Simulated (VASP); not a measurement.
Method: LDA (Ceperley-Alder, Perdew-Zunger), VASP's LDA PAW potentials (set 64) (plane waves; VASP).

VASP ran on this input.

File KPOINTS:
```
Automatic
0
gamma
10 10 5
```

### INCAR
```
! general
SYSTEM   =  PbI2
PREC     =  Accurate
ENCUT    =  500
LREAL    =  .FALSE.   ! projection in real space or not
LASPH    =  .TRUE.   ! aspherical one-centre terms

! electronic loop
EDIFF    =  1E-6
NELM     =  100   ! most electronic steps
ALGO     =  Normal
LMAXMIX  =  4   ! l cut-off of mixed one-centre charges

! smearing
ISMEAR   =  1
SIGMA    =  0.1   ! width (eV)

! ions
IBRION   =  2   ! conjugate gradients
NSW      =  40
ISIF     =  3
EDIFFG   =  -0.02   ! ionic stop
PSTRESS  =  300   ! kbar

! output
LWAVE    =  .FALSE.
LCHARG   =  .FALSE.
```

File POSCAR:
```
PbI2
1
    1.7411935683    -3.0158494782    -0.0000000000
    1.7411935683     3.0158494782     0.0000000000
   -0.0000000000    -0.0000000000     6.7545519027
Pb I
1 2
Direct
  0.0000000000   1.0000000000   0.0000000000
  0.3333330000   0.6666670000   0.3198324150
  0.6666670000   0.3333330000   0.6801675850
```

POTCAR, in this order: Pb_d I (LDA.64 set). Program: vasp_std.

What VASP printed:

**OUTCAR**
```
 ion  position               nearest neighbor table
   1  0.000  0.000  0.000-   3 2.95   2 2.95   3 2.95   2 2.95   2 2.95   3 2.95
   2  0.333  0.667  0.320-   1 2.95   1 2.95   1 2.95   3 3.16   3 3.16   3 3.16
   3  0.667  0.333  0.680-   1 2.95   1 2.95   1 2.95   2 3.16   2 3.16   2 3.16
  LATTYP: Found a hexagonal cell.
 ALAT       =     3.4823990463
 C/A-ratio  =     1.9396260489
 Subroutine PRICEL returns:
 Original cell was already a primitive cell.
 Subroutine GETGRP returns: Found 12 space group operations
The static configuration has the point symmetry D_3d.
The dynamic configuration has the point symmetry D_3d.
 Subroutine INISYM returns: Found 12 space group operations
 Subroutine IBZKPT returns following result:
 Found     58 irreducible k-points:

 Following reciprocal coordinates:
            Coordinates               Weight
  0.000000  0.000000  0.000000      1.000000
  0.100000  0.000000  0.000000      6.000000
  0.200000  0.000000  0.000000      6.000000
  0.300000 -0.000000  0.000000      6.000000
  0.400000  0.000000  0.000000      6.000000
  0.500000 -0.000000  0.000000      3.000000
  0.100000  0.100000  0.000000      6.000000
  0.200000  0.100000  0.000000     12.000000
  0.300000  0.100000  0.000000     12.000000
  0.400000  0.100000  0.000000     12.000000
  0.200000  0.200000  0.000000      6.000000
  0.300000  0.200000  0.000000     12.000000
  0.400000  0.200000  0.000000      6.000000
  0.300000  0.300000  0.000000      6.000000
  0.000000  0.000000  0.200000      2.000000
  0.100000  0.000000  0.200000      6.000000
  0.000000  0.100000  0.200000      6.000000
  0.200000  0.000000  0.200000      6.000000
  0.000000  0.200000  0.200000      6.000000
  0.300000 -0.000000  0.200000      6.000000
 -0.000000  0.300000  0.200000      6.000000
  0.400000  0.000000  0.200000      6.000000
  0.000000  0.400000  0.200000      6.000000
  0.500000 -0.000000  0.200000      6.000000
  0.100000  0.100000  0.200000     12.000000
  0.200000  0.100000  0.200000     12.000000
 -0.100000  0.300000  0.200000     12.000000
  0.300000  0.100000  0.200000     12.000000
 -0.100000  0.400000  0.200000     12.000000
  0.400000  0.100000  0.200000     12.000000
 -0.100000  0.500000  0.200000     12.000000
  0.200000  0.200000  0.200000     12.000000
  0.300000  0.200000  0.200000     12.000000
 -0.200000  0.500000  0.200000     12.000000
  0.400000  0.200000  0.200000     12.000000
  0.300000  0.300000  0.200000     12.000000
  0.000000  0.000000  0.400000      2.000000
  0.100000  0.000000  0.400000      6.000000
  0.000000  0.100000  0.400000      6.000000
  0.200000  0.000000  0.400000      6.000000
   k-points           NKPTS =     58   k-points in BZ     NKDIM =     58   number of bands    NBANDS=     18
   number of dos      NEDOS =    301   number of ions     NIONS =      3
   total plane-waves  NPLWV =  39200
   dimension x,y,z NGX =    28 NGY =   28 NGZ =   50
   dimension x,y,z NGXF=    56 NGYF=   56 NGZF=  100
   ions per type =               1   2
   PREC   = accura    normal or accurate (medium, high low for compatibility)
   ISTART =      0    job   : 0-new  1-cont  2-samecut
   ICHARG =      2    charge: 1-file 2-atom 10-const
   ISPIN  =      1    spin polarized calculation?
   LNONCOLLINEAR =      F non collinear calculations
   LSORBIT =      F    spin-orbit coupling
   INIWAV =      1    electr: 0-lowe 1-rand  2-diag
   ENCUT  =  500.0 eV  36.75 Ry    6.06 a.u.   6.35  6.35 12.32*2*pi/ulx,y,z
   NELM   =    100;   NELMIN=  2; NELMDL= -5     # of ELM steps
   EDIFF  = 0.1E-05   stopping-criterion for ELM
   LREAL  =      F    real-space projection
...
```

### OSZICAR
```
       N       E                     dE             d eps       ncg     rms          rms(c)
DAV:   1     0.243795368288E+03    0.24380E+03   -0.12682E+04  2112   0.152E+03
DAV:   2     0.169275580336E+02   -0.22687E+03   -0.22110E+03  2204   0.373E+02
DAV:   3    -0.630008516386E+01   -0.23228E+02   -0.22165E+02  2784   0.118E+02
DAV:   4    -0.722907191757E+01   -0.92899E+00   -0.92369E+00  2810   0.224E+01
DAV:   5    -0.725138893763E+01   -0.22317E-01   -0.22314E-01  2876   0.370E+00    0.125E+01
DAV:   6    -0.718165359968E+01    0.69735E-01   -0.10015E-01  2960   0.332E+00    0.760E+00
DAV:   7    -0.716755970093E+01    0.14094E-01   -0.10433E-01  2416   0.231E+00    0.449E-01
DAV:   8    -0.716514302271E+01    0.24167E-02   -0.17246E-02  2368   0.128E+00    0.257E-01
DAV:   9    -0.716513527661E+01    0.77461E-05   -0.10492E-03  2764   0.228E-01    0.110E-01
DAV:  10    -0.716512543323E+01    0.98434E-05   -0.10609E-04  2338   0.707E-02    0.512E-02
DAV:  11    -0.716512434168E+01    0.10916E-05   -0.17088E-05  2800   0.352E-02    0.513E-03
DAV:  12    -0.716512436087E+01   -0.19192E-07   -0.20265E-06  1570   0.190E-02
   1 F= 0.61178070E+01 E0= 0.61180438E+01  d E =0.611781E+01
```

### OUTCAR
```
------------------------ aborting loop because EDIFF is reached ----------------------------------------
  FORCE on cell =-STRESS in cart. coord.  units (eV):
  Direction    XX          YY          ZZ          XY          YZ          ZX
  --------------------------------------------------------------------------------------
  Total       13.2706943     13.2708153     13.2950082     -0.0000000     -0.0000000      0.0000000
  in kB      299.7236224    299.7263559    300.2727609     -0.0000000     -0.0000000      0.0000000
  external PRESSURE =      -0.0924203 kB  Pullay stress =     300.0000000 kB
  volume of cell :       70.94
      direct lattice vectors                 reciprocal lattice vectors
     1.741193568 -3.015849478  0.000000000     0.287159342 -0.165790768  0.000000000
     1.741193568  3.015849478  0.000000000     0.287159342  0.165790768  0.000000000
     0.000000000  0.000000000  6.754551903     0.000000000  0.000000000  0.148048311
  FREE ENERGIE OF THE ION-ELECTRON SYSTEM (eV)
  ---------------------------------------------------
  free  energy   TOTEN  =        -7.1651243609 eV

  energy  without entropy=       -7.1644138438  energy(sigma->0) =       -7.16488752
  enthalpy is  TOTEN    =         6.1178069694 eV   P V=       13.2829313303

 reached required accuracy - stopping structural energy minimisation
```
(Selected blocks of OUTCAR.)

The compound is PbI2 in the 1T layered structure. It was relaxed first under an external pressure of 30 GPa.
